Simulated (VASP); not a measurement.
NbC (rock salt) relaxed at rising pressure, in one space group throughout; other phases were not tried. The pressures are those reached. Computed with LDA (Ceperley-Alder, Perdew-Zunger), VASP's LDA PAW potentials (set 64) (plane waves; VASP).

| P (GPa) | V (Å³/atom) | k-mesh |
|---|---|---|
| -0.21 | 10.847 | 14×14×14 |
| 4.86 | 10.687 | 14×14×14 |
| 9.92 | 10.542 | 14×14×14 |
| 19.69 | 10.283 | 14×14×14 |
| 29.96 | 10.042 | 15×15×15 |

A change of mesh leaves a small step in the series.

### Question
Fit an equation of state and predict the volume at 44.94 GPa.

### Answer
Least squares on the third-order Birch-Murnaghan form, P = (3B0/2)(y⁷ − y⁵)[1 + (3/4)(B′ − 4)(y² − 1)] with y = (V0/V)^(1/3), gives V0 = 10.840 Å³/atom, B0 = 336 GPa and B′ = 4.1, and so 9.734 Å³/atom. The run gave 9.734 Å³/atom, +0.0 % from the fit.

Pressures at which the relaxation failed are left out.

The compound is NbC in the rock salt structure. The electron count is odd and the run is not spin-polarised, which forces a metal.
